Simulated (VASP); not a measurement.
# ZrPbO3 (v.bB) (Pm-3m) in VASP: single point with PBEsol

Aim: the single point of ZrPbO3 (v.bB) with PBEsol.

Program: VASP 6.6.1. These are calculated values, not measurements. Logs are shortened: lines on timing, memory, paths and dates and some standing lists are left out, and cuts for length are marked.

**1. The cell of the first run**

The structure is cubic, space group Pm-3m (No. 221). The conventional cell has a = 4.141 Å, b = 4.141 Å, c = 4.141 Å, α = 90.00°, β = 90.00°, γ = 90.00°. Pb (site symmetry m-3m) has 12 O at 2.93 Å and 8 Zr at 3.59 Å within 3.9 Å. Within 2.7 Å of Zr (site symmetry m-3m) lie 6 O at 2.07 Å. Within 2.7 Å of O (site symmetry 4/mmm) lie 2 Zr at 2.07 Å.

**2. Single point, PBEsol**

INCAR

```
SYSTEM = ZrPbO3
PREC     = Accurate       ! precision mode
ENCUT    = 600            ! plane-wave cutoff, eV
EDIFF    = 1E-6           ! SCF threshold, eV
ISMEAR   = 0              ! smearing method
SIGMA    = 0.02           ! smearing width, eV
LREAL    = .False.        ! projectors in reciprocal space
LASPH    = .True.         ! aspherical terms in the spheres
NELM     = 120            ! most SCF steps
ALGO     = Normal         ! electronic algorithm
ISIF     = 2              ! what is computed and relaxed
LWAVE    = .False.        ! write WAVECAR
LCHARG   = .True.         ! write CHGCAR
GGA      = PS             ! functional
LELF     = .True.         ! ELF
LVHAR    = .True.       
NBANDS   = 30             ! bands
GGA_COMPAT= .False.
```

KPOINTS

```
Automatic mesh
0
Gamma
  8 8 8
  0 0 0
```

POSCAR

```
ZrPbO3
1.0
    4.1411442479      0.0000000000      0.0000000000
    0.0000000000      4.1411442479      0.0000000000
    0.0000000000      0.0000000000      4.1411442479
Pb Zr O
1 1 3
Direct
    0.0000000000      0.0000000000      0.0000000000
    0.5000000000      0.5000000000      0.5000000000
    0.5000000000      0.5000000000      0.0000000000
    0.0000000000      0.5000000000      0.5000000000
    0.5000000000      0.0000000000      0.5000000000
```

Potentials or basis: VASP PAW PBE potentials, release 64 (Pb_d, Zr_sv, O).

On the command line:

```console
> cat potpaw_PBE.64/Pb_d/POTCAR potpaw_PBE.64/Zr_sv/POTCAR potpaw_PBE.64/O/POTCAR > POTCAR
> mpirun -np 1 vasp_std > vasp.out
```

OUTCAR:

```text
SYSTEM = ZrPbO3
   PREC = Accurate
   ENCUT = 600
   EDIFF = 1E-6
   ISMEAR = 0
   LREAL = .False.
   LASPH = .True.
   NELM = 120
   ISIF = 2
   GGA = PS

 ion  position               nearest neighbor table
   1  0.000  0.000  0.000-   3 2.93   4 2.93   5 2.93   4 2.93   5 2.93   3 2.93   4 2.93   4 2.93
                             3 2.93   5 2.93   5 2.93   3 2.93   2 3.59   2 3.59   2 3.59   2 3.59
   2  0.500  0.500  0.500-   3 2.07   4 2.07   5 2.07   3 2.07   5 2.07   4 2.07   1 3.59   1 3.59
                             1 3.59   1 3.59   1 3.59   1 3.59   1 3.59   1 3.59
   3  0.500  0.500  0.000-   2 2.07   2 2.07   1 2.93   1 2.93   1 2.93   1 2.93
   4  0.000  0.500  0.500-   2 2.07   2 2.07   1 2.93   1 2.93   1 2.93   1 2.93
   5  0.500  0.000  0.500-   2 2.07   2 2.07   1 2.93   1 2.93   1 2.93   1 2.93

  LATTYP: Found a simple cubic cell.
 ALAT       =     4.1411442479

  Lattice vectors:

 A1 = (   4.1411442479,   0.0000000000,   0.0000000000)
 A2 = (   0.0000000000,   4.1411442479,   0.0000000000)
 A3 = (   0.0000000000,   0.0000000000,   4.1411442479)

Analysis of symmetry for initial positions (statically):
=====================================================================
 Subroutine PRICEL returns:
 Original cell was already a primitive cell.

 Routine SETGRP: Setting up the symmetry group for a
 simple cubic supercell.

 Subroutine GETGRP returns: Found 48 space group operations
 (whereof 48 operations were pure point group operations)
 out of a pool of 48 trial point group operations.

The static configuration has the point symmetry O_h .

Analysis of symmetry for dynamics (positions and initial velocities):
=====================================================================
 Subroutine PRICEL returns:
 Original cell was already a primitive cell.

 Routine SETGRP: Setting up the symmetry group for a
 simple cubic supercell.

 Subroutine GETGRP returns: Found 48 space group operations
 (whereof 48 operations were pure point group operations)
 out of a pool of 48 trial point group operations.

The dynamic configuration has the point symmetry O_h .

 Subroutine INISYM returns: Found 48 space group operations
 (whereof 48 operations are pure point group operations),
 and found     1 'primitive' translations

[... 94 lines left out ...]
   ISPIN  =      1    spin polarized calculation?
   LNONCOLLINEAR =      F non collinear calculations
   LSORBIT =      F    spin-orbit coupling
   LASPH  =      T    aspherical Exc in radial PAW
   ENCUT  =  600.0 eV  44.10 Ry    6.64 a.u.   8.27  8.27  8.27*2*pi/ulx,y,z
   NELM   =    120;   NELMIN=  2; NELMDL= -5     # of ELM steps
   EDIFF  = 0.1E-05   stopping-criterion for ELM
   LREAL  =      F    real-space projection
   EDIFFG = 0.1E-04   stopping-criterion for IOM
   NSW    =      0    number of steps for IOM
   IBRION =     -1    ionic relax: 0-MD 1-quasi-New 2-CG
   NFREE  =      0    steps in history (QN), initial steepest desc. (CG)
   ISIF   =      2    stress and relaxation
   ISYM   =      2    0-nonsym 1-usesym 2-fastsym
   POTIM  = 0.5000    time-step for ionic-motion
   TEBEG  =    0.0;   TEEND  =   0.0 temperature during run
   PSTRESS=    0.0 pullay stress
   NELECT =      44.0000    total number of electrons
   NUPDOWN=      -1.0000    fix difference up-down
   EMIN   =  10.00;   EMAX   =-10.00  energy-range for DOS
   EFERMI =   0.00;   METHOD = LEGACY
   ISMEAR =     0;   SIGMA  =   0.02  broadening in eV -4-tet -1-fermi 0-gaus
   EFERMI_NEDOS =   21; number of points for ismear=-14 and -15
   IALGO  =     38    algorithm
   IMIX   =      4    mixing-type and parameters
     AMIX     =   0.40;   BMIX     =  1.00
     AMIX_MAG =   1.60;   BMIX_MAG =  1.00
  volume/ion in A,a.u.               =      14.20        95.85
  Fermi-wavevector in a.u.,A,eV,Ry     =   1.395636  2.637369 26.501410  1.947799
  Thomas-Fermi vector in A             =   2.519068
   LORBIT       =      0    0 simple, 1 ext, 2 COOP (PROOUT), +10 PAW based schemes
   GGA     = PS    functional components
   LHFCALC =     F    Hartree Fock is set to
   AEXX    =    0.0000 exact exchange contribution
   IVDW    =     0    specifies the selected vdW correction
   LEPSILON=     F    determine dielectric tensor
   LRPA    =     F    only Hartree local field effects (RPA)
 non-spin polarized calculation
 Gauss-broadening in eV      SIGMA  =   0.02
  energy-cutoff  :      600.00
  volume of cell :       71.02
 maximum number of plane-waves:      2392
 NGX is ok and might be reduce to    36
   NGX = 17   NGY = 17   NGZ = 17

 number of electron      43.9999992 magnetization

 Free energy of the ion-electron system (eV)
  ---------------------------------------------------
  ext. energy  EPLUGINS =         0.00000000
  ---------------------------------------------------
  free energy    TOTEN  =       -41.10188328 eV

  energy without entropy =      -41.10188328  energy(sigma->0) =      -41.10188328

 E-fermi :   5.4903     XC(G=0): -11.2803

 val. band max:        5.4034037540   @ k =   0.5000   0.5000   0.0000
 cond. band min:       7.7337584324   @ k =   0.5000   0.0000   0.0000
 fundamental gap:      2.3303546785
 Fermi energy:         5.4902707156

 k-point     1 :       0.0000    0.0000    0.0000
  band No.  band energies     occupation
      1     -41.3390      2.00000
      2     -19.5825      2.00000
      3     -19.5825      2.00000
      4     -19.5825      2.00000
      5     -11.3341      2.00000
      6     -10.9182      2.00000
[... 781 lines left out ...]
     29      14.6580      0.00000
     30      17.4059      0.00000

 [... further k-points ...]
[... 5 lines left out ...]
  --------------------------------------------------------------------------------------
  -------------------------------------------------------------------------------------
  Total        0.0513605      0.0513605      0.0513605     -0.0000000     -0.0000000      0.0000000
  in kB        1.1587200      1.1587200      1.1587200     -0.0000000     -0.0000000      0.0000000
  external PRESSURE =       1.1587200 kB  Pullay stress =       0.0000000 kB

 VOLUME and BASIS-vectors are now :
 -----------------------------------------------------------------------------
  energy-cutoff  :      600.00
  volume of cell :       71.02
      direct lattice vectors                 reciprocal lattice vectors
     4.141144248  0.000000000  0.000000000     0.241479152  0.000000000  0.000000000
     0.000000000  4.141144248  0.000000000     0.000000000  0.241479152  0.000000000
     0.000000000  0.000000000  4.141144248     0.000000000  0.000000000  0.241479152

 POSITION                                       TOTAL-FORCE (eV/Angst)
 -----------------------------------------------------------------------------------
      0.00000      0.00000      0.00000         0.000000      0.000000      0.000000
      2.07057      2.07057      2.07057         0.000000      0.000000      0.000000
      2.07057      2.07057      0.00000         0.000000      0.000000      0.000000
      0.00000      2.07057      2.07057         0.000000      0.000000      0.000000
      2.07057      0.00000      2.07057         0.000000      0.000000      0.000000
 -----------------------------------------------------------------------------------
    total drift:                                0.000000      0.000000      0.000000

  FREE ENERGIE OF THE ION-ELECTRON SYSTEM (eV)
  ---------------------------------------------------
  free  energy   TOTEN  =       -41.1018832773 eV

  energy  without entropy=      -41.1018832773  energy(sigma->0) =      -41.10188328
```

stdout:

```text
POSCAR found type information on POSCAR PbZrO
 POSCAR found :  3 types and       5 ions
 scaLAPACK will be used
 -----------------------------------------------------------------------------
|                                                                             |
|                                                                             |
|     You enforced a specific xc type in the INCAR file but a different       |
|     I HOPE YOU KNOW WHAT YOU ARE DOING!                                     |
|                                                                             |
 -----------------------------------------------------------------------------

 LDA part: xc-table for (Slater+PW92), standard interpolation
 POSCAR, INCAR and KPOINTS ok, starting setup
 FFT: planning ... GRIDC
 FFT: planning ... GRID_SOFT
 FFT: planning ... GRID
 WAVECAR not read
 entering main loop
```

It took 44 s on 1 thread of Intel Xeon Platinum 8559C (Emerald Rapids), shared host; peak memory 0.25 GiB.

Results:

- Free energy: -41.1019 eV
- Pressure: 0.1 GPa
- Band gap on the k mesh: 2.33 eV, indirect (least direct gap 2.36 eV)

Levels at points of the mesh, in eV from the valence-band top:
```tsv
k point	band 20	band 21	band 22	band 23	band 24	band 25
(0.00, 0.00, 0.00)	-0.39	-0.39	-0.39	3.69	3.69	3.69
(0.50, 0.00, 0.00)	-0.43	-0.43	-0.03	2.33	3.73	5.10
(0.50, 0.50, 0.00)	-1.60	-0.76	0.00	4.30	4.44	4.44
(0.50, 0.50, 0.50)	-0.03	-0.03	-0.03	5.68	5.68	5.68
```

Caveat: the PAW data sets were made with another functional, which shifts forces and pressure a little; spin-orbit coupling is left out, which moves the levels of the heavy elements. A hybrid or GW would open this gap; PBEsol tends to underestimate it.
